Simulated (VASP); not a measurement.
Data:

```cif
data_MgS
_chemical_formula_sum 'Mg1 S1'
_space_group_name_H-M_alt 'P 1'
_space_group_IT_number 1
_cell_length_a 3.66150
_cell_length_b 3.66150
_cell_length_c 3.66150
_cell_angle_alpha 60.000
_cell_angle_beta 60.000
_cell_angle_gamma 60.000
loop_
_space_group_symop_operation_xyz
  'x, y, z'
loop_
_atom_site_label
_atom_site_type_symbol
_atom_site_fract_x
_atom_site_fract_y
_atom_site_fract_z
_atom_site_occupancy
Mg1 Mg 0.00000 0.00000 0.00000 1
S1 S 0.50000 0.50000 0.50000 1
```

All values below come from PBEsol GGA, VASP's PBE PAW potentials (set 64) (plane waves; VASP). Settings: 480 eV cut-off, 8×8×8 Γ-centred mesh, Gaussian smearing of 0.050 eV, potentials Mg S.

Each relaxation starts from this cell; other phases were not tried.

Problem. The cell is relaxed at 5 GPa. What happens?

Solution. The volume per atom goes from 17.36 to 16.40 Å³ (-5.5 %), and the conventional cubic cell (four times the volume of the primitive cell above) becomes a = b = c = 5.0812 Å, α = β = γ = 90.00°, space group Fm-3m. The gap on the mesh goes from 2.73 to 2.85 eV.

Problem. The cell is relaxed at 30 GPa. What happens?

Solution. The volume per atom goes from 17.36 to 13.72 Å³ (-20.9 %), and the conventional cubic cell becomes a = b = c = 4.7882 Å, α = β = γ = 90.00°, space group Fm-3m. The gap on the mesh goes from 2.73 to 3.18 eV.

Failed runs are left out, and for metals the shear rows, which the mesh's noise covers.

The compound is MgS in the rock salt structure.
